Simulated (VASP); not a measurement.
Method: PBE GGA, VASP's PBE PAW potentials (set 64) (plane waves; VASP).

VASP input:

### KPOINTS
```
Regular mesh
0
G
7 7 3
0 0 0
```

### INCAR
```
LREAL = .False.   # projection in real space or not
ISIF = 2   # forces and stress, cell fixed
IBRION = 2
NELMIN = 4
LCHARG = .False.
EDIFF = 1E-5   # SCF stop (eV)
ENCUT = 400   # plane-wave cut-off (eV)
LMAXMIX = 6
NELM = 100   # most electronic steps
NSW = 20   # most ionic steps
LASPH = .True.   # aspherical one-centre terms
ALGO = Fast   # Davidson, then RMM-DIIS
GGA = PE   # PBE
SIGMA = 0.05   # width (eV)
ISMEAR = 0   # Gaussian
LWAVE = .False.
SYSTEM = HgTe
EDIFFG = -0.03
PREC = Normal
```

**POSCAR**
```
HgTe
1.0
  4.7507515294   0.0000000000   0.0000000000
 -2.3753757647   4.1142711874   0.0000000000
  0.0000000000   0.0000000000  10.4210857758
Hg Te
3 3
Cartesian
  0.7509512943   1.3006856932   0.0000000000
  3.2488489409   0.0000000000   3.4736917849
 -1.6244244704   2.8135854942   6.9473939909
  1.1534112101   1.9977666605   5.2105428879
  2.4439291093   0.0000000000   8.6842346728
 -1.2219645546   2.1165045269   1.7368511030
```

POTCAR, in this order: Hg Te (PBE.64 set). Program: vasp_std.

The resulting files:

File OSZICAR:
```
       N       E                     dE             d eps       ncg     rms          rms(c)
DAV:   1     0.313093285706E+03    0.31309E+03   -0.20560E+04  1280   0.119E+03
DAV:   2     0.618170164182E+01   -0.30691E+03   -0.29988E+03  1440   0.294E+02
DAV:   3    -0.110767940845E+02   -0.17258E+02   -0.17163E+02  1560   0.697E+01
DAV:   4    -0.113096215285E+02   -0.23283E+00   -0.23275E+00  1472   0.772E+00
DAV:   5    -0.113120578373E+02   -0.24363E-02   -0.24361E-02  1600   0.851E-01    0.110E+01
RMM:   6    -0.106202458012E+02    0.69181E+00   -0.19760E+00  1280   0.723E+00    0.821E+00
RMM:   7    -0.106009956120E+02    0.19250E-01   -0.59336E-01  1280   0.255E+00    0.289E+00
RMM:   8    -0.105960446588E+02    0.49510E-02   -0.44743E-02  1280   0.117E+00    0.627E-01
RMM:   9    -0.105962965072E+02   -0.25185E-03   -0.64640E-03  1284   0.400E-01    0.263E-01
RMM:  10    -0.105962211031E+02    0.75404E-04   -0.95853E-04  1288   0.144E-01    0.934E-02
RMM:  11    -0.105962453461E+02   -0.24243E-04   -0.33085E-04  1253   0.811E-02    0.534E-02
RMM:  12    -0.105962380881E+02    0.72579E-05   -0.80025E-05  1005   0.481E-02
   1 F= -.10596238E+02 E0= -.10596238E+02  d E =-.105962E+02
       N       E                     dE             d eps       ncg     rms          rms(c)
DAV:   1    -0.105967964847E+02   -0.55114E-03   -0.18247E-02  1544   0.551E-01    0.856E-02
RMM:   2    -0.105968528726E+02   -0.56388E-04   -0.64088E-04  1139   0.945E-02    0.206E-02
RMM:   3    -0.105968596984E+02   -0.68258E-05   -0.57848E-05   910   0.339E-02    0.104E-02
RMM:   4    -0.105968607949E+02   -0.10965E-05   -0.90055E-06   639   0.147E-02
   2 F= -.10596861E+02 E0= -.10596861E+02  d E =-.622707E-03
       N       E                     dE             d eps       ncg     rms          rms(c)
DAV:   1    -0.105971250087E+02   -0.26531E-03   -0.16290E-01  1280   0.165E+00    0.220E-01
RMM:   2    -0.105976482987E+02   -0.52329E-03   -0.60090E-03  1280   0.289E-01    0.638E-02
RMM:   3    -0.105977138734E+02   -0.65575E-04   -0.59226E-04  1139   0.103E-01    0.408E-02
RMM:   4    -0.105977233454E+02   -0.94720E-05   -0.94350E-05   989   0.442E-02
   3 F= -.10597723E+02 E0= -.10597723E+02  d E =-.148526E-02
```

**OUTCAR**
```
------------------------ aborting loop because EDIFF is reached ----------------------------------------
  FORCE on cell =-STRESS in cart. coord.  units (eV):
  Direction    XX          YY          ZZ          XY          YZ          ZX
  --------------------------------------------------------------------------------------
  Total       -0.1608279     -0.1608278     -0.1880638      0.0000000      0.0000000      0.0000000
  in kB       -1.2650383     -1.2650381     -1.4792706      0.0000000      0.0000000      0.0000000
  external PRESSURE =      -1.3364490 kB  Pullay stress =       0.0000000 kB
  volume of cell :      203.69
      direct lattice vectors                 reciprocal lattice vectors
     4.750751529  0.000000000  0.000000000     0.210493012  0.121528207  0.000000000
    -2.375375765  4.114271187  0.000000000     0.000000000  0.243056414  0.000000000
     0.000000000  0.000000000 10.421085776     0.000000000  0.000000000  0.095959291
 POSITION                                       TOTAL-FORCE (eV/Angst)
 -----------------------------------------------------------------------------------
      0.75158      1.30177      0.00000        -0.001562     -0.002705      0.000000
      3.24759      0.00000      3.47369         0.003124     -0.000000     -0.000000
     -1.62380      2.81250      6.94739        -0.001562      0.002705      0.000000
      1.16008      2.00932      5.21054        -0.000424     -0.000735      0.000000
      2.43059      0.00000      8.68423         0.000848     -0.000000     -0.000000
     -1.21530      2.10495      1.73685        -0.000424      0.000735     -0.000000
 -----------------------------------------------------------------------------------
    total drift:                                0.001301     -0.001841      0.000015
  FREE ENERGIE OF THE ION-ELECTRON SYSTEM (eV)
  ---------------------------------------------------
  free  energy   TOTEN  =       -10.5977233454 eV

  energy  without entropy=      -10.5977233454  energy(sigma->0) =      -10.59772335

 reached required accuracy - stopping structural energy minimisation
```
(Selected blocks of OUTCAR.)

CONTCAR:
```
HgTe
   1.00000000000000
     4.7507515293999996    0.0000000000000000    0.0000000000000000
    -2.3753757646999998    4.1142711874000000    0.0000000000000000
     0.0000000000000000    0.0000000000000000   10.4210857758000000
  Hg              Te
     3     3
Direct
     0.3164041040670191    0.3164041040670191    0.0000000000000000
     0.6835958959329810    0.0000000000000000    0.3333330000000032
     0.0000000000000000    0.6835958959329810    0.6666669999999968
     0.4883774889659172    0.4883774889659172    0.5000000000000000
     0.5116225110340830    0.0000000000000000    0.8333330000000032
     0.0000000000000000    0.5116225110340830    0.1666669999999968
```

The structure comes from a computed database's HgTe entry (P3_121); how it stands against other phases isn't given here. This run relaxes the ions in a fixed cell. Symmetry was kept, so distortions that lower it aren't found.
